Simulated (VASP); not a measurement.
VASP runs on SiNi (space group Pnma) share one base input (LDA (Ceperley-Alder, Perdew-Zunger), plane waves, VASP's LDA PAW potentials (set 64)) and change the settings named in each case.

**POSCAR**
```
SiNi
1
    5.0438510000     0.0000000000     0.0000000000
    0.0000000000     3.2581950000     0.0000000000
    0.0000000000     0.0000000000     5.4639540000
Si Ni
4 4
Direct
  0.8210900000   0.7500000000   0.5823200000
  0.1789100000   0.2500000000   0.4176800000
  0.6789100000   0.2500000000   0.0823200000
  0.3210900000   0.7500000000   0.9176800000
  0.5079500000   0.2500000000   0.6885200000
  0.4920500000   0.7500000000   0.3114800000
  0.9920500000   0.7500000000   0.1885200000
  0.0079500000   0.2500000000   0.8114800000
```

INCAR:
```
! general
SYSTEM  = SiNi
PREC    = Accurate
ENCUT   = 300   ! plane-wave cut-off (eV)
LREAL   = .False.
LASPH   = .True.

! electronic loop
EDIFF   = 1E-6
NELM    = 100   ! most electronic steps
ALGO    = Normal
LMAXMIX = 4   ! l cut-off of mixed one-centre charges

! smearing
ISMEAR  = -1
SIGMA   = 0.1   ! width (eV)

! ions
ISIF    = 2

! output
LWAVE   = .False.
LCHARG  = .False.
```

### KPOINTS
```
Automatic mesh
0
Gamma
6 9 5
0 0 0
```

POTCAR, in this order: Si Ni (LDA.64 set). Program: vasp_std.

| change | E(σ→0) (eV/atom) | pressure (GPa) | largest force (eV/Å) | −TS (eV) |
|---|---|---|---|---|
| base run | -6.8739 | 6.04 | 0.194 | -0.0755 |
| EDIFF = 1E-03 | -6.8739 | 7.22 | 0.197 | -0.0755 |
| ISPIN = 2, parallel starting moments of 3 μB on Ni | -6.8739 | 6.11 | 0.194 | -0.0755 |
| GGA = RP, IVDW = 11, POTCAR Si Ni (PBE.64 set) | -6.0000 | 11.76 | 0.268 | -0.0755 |
| ISMEAR = 0, SIGMA = 0.05 | -6.8734 | 5.93 | 0.200 | -0.0048 |
| SIGMA = 0.3, KPOINTS 5×8×5 Γ-centred mesh | -6.8723 | 6.70 | 0.169 | -0.6943 |
| ENCUT = 180 | -6.3215 | -113.15 | 0.356 | -0.0735 |
 Energies of different potentials or functionals have different zeros.

The structure comes from a computed database's SiNi entry. The cell was not relaxed at this level, forces remain on its atoms, its lattice was scaled by up to 2.5 %. Only the ISPIN = 2 run is spin-polarised; no other magnetic start was tried.
